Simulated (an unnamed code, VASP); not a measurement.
**EuMo in VASP and in the unnamed code**

INCAR

```
SYSTEM = EuMo
  PREC = Accurate
  ENCUT = 600
  EDIFF = 1E-7
  ISMEAR = -1
  SIGMA = 0.05
  LREAL = .False.
  LASPH = .True.
  NELM = 100
  ALGO = Normal
  ISIF = 3
  LWAVE = .False.
  LCHARG = .False.
  ISPIN = 2
  MAGMOM = 7 1
  LORBIT = 11
  LMAXMIX = 6
  GGA = B5
  ALDAX = 1.0
  AGGAX = 1.0
  AGGAC = 1.0
  ALDAC = 0.0
  IBRION = 2
  NSW = 60
  EDIFFG = -0.02
```

KPOINTS

```
Automatic mesh
0
Gamma
  6 6 6
  0 0 0
```

POSCAR

```
EuMo
1.0
    3.5314500000      0.0000000000      0.0000000000
    0.0000000000      3.5314500000      0.0000000000
    0.0000000000      0.0000000000      3.5314500000
Eu Mo
1 1
Direct
    0.5000000000      0.5000000000      0.5000000000
    0.0000000000      0.0000000000      0.0000000000
```

File input.yaml:

```yaml
crystal:
  lattice:
    - [3.53145, 0.0, 0.0]
    - [0.0, 3.53145, 0.0]
    - [0.0, 0.0, 3.53145]
  atoms:
    - { symbol: Eu, position: [0.5, 0.5, 0.5], spin: 7.0 }
    - { symbol: Mo, position: [0.0, 0.0, 0.0], spin: 1.0 }
hamiltonian:
  xc: blyp
  pseudopotentials: { kind: paw }
magnetization:
  spin_polarized: true
kpoints:
  mp_grid: { grid: [6, 6, 6] }
scf:
  occupations: { method: fermi_dirac, width: 0.05 }
output:
  forces: true
  stress: true
  eigenvalues: true
relax:
  f_tol: 0.01
  max_steps: 40
  cell: { stress_tol: 0.05 }
```

The cell was built by a generator and needn't be a form met in nature.

Alike in both runs: task relaxation of cell and atoms; functional BLYP; k mesh 6 × 6 × 6; occupations fermi-dirac, width 0.05 eV; collinear spin, ferromagnetic start.

|  | VASP | unnamed code |
| --- | --- | --- |
| version | VASP 6.6.1 | unnamed code |
| potentials or method | VASP PAW PBE potentials, release 64 (Eu, Mo_sv) | unnamed-code PAW |
| plane-wave cutoff (eV) | 600 | 420 |
| valence electrons in the cell | 31 | 31 |

VASP gave:

- gap on the k mesh at the Fermi level, each at its own relaxed structure (eV): none
- net moment per atom (μB): 2.19
- size of the moment on the site where the two differ most (μB): 6.31
- relaxed volume (Å³/atom): 24.74
- relaxed cell length with the largest relative difference (Å): 3.671
- energy change over the relaxation (meV/atom): -27

Question: Estimate the unnamed code's values.

Answer: gap on the k mesh at the Fermi level, each at its own relaxed structure (eV): none; net moment per atom (μB): 2.20; size of the moment on the site where the two differ most (μB): 6.45; relaxed volume (Å³/atom): 24.60; relaxed cell length with the largest relative difference (Å): 3.664; energy change over the relaxation (meV/atom): -24.

Site moments also hang on the region over which each program counts them. A gap of «none» marks a metal or a gap that the smearing closes.

Caveats: spin-orbit coupling is left out, which moves the levels of the heavy elements; without U or exact exchange the f levels are misplaced, which can close gaps and shift moments and volumes; the PAW data sets were made with another functional, which shifts forces and pressure a little (VASP); the plane-wave basis is chosen anew once the cell has moved, so the energies of steps on either side of that aren't comparable (unnamed code); the PAW data sets come from PBE, with cores solved anew for the run's functional, which leaves a small shift of forces and pressure (unnamed code); the starting moments weren't kept (unnamed code). The state reached can hang on the start; a lower one may exist.

Time and hardware:

- unnamed code: 14 s of wall time on 2 threads of an Arm Neoverse V1, started by `dft run input.yaml --threads 2 --pin off --max-ram 5632MiB --backend cpu --events-out ev --progress --plain --runs-dir out`.

Each run was timed once on a shared host, so it is rough. The unnamed code's time covers its whole relaxation, of 5 steps. The unnamed code was a development build.
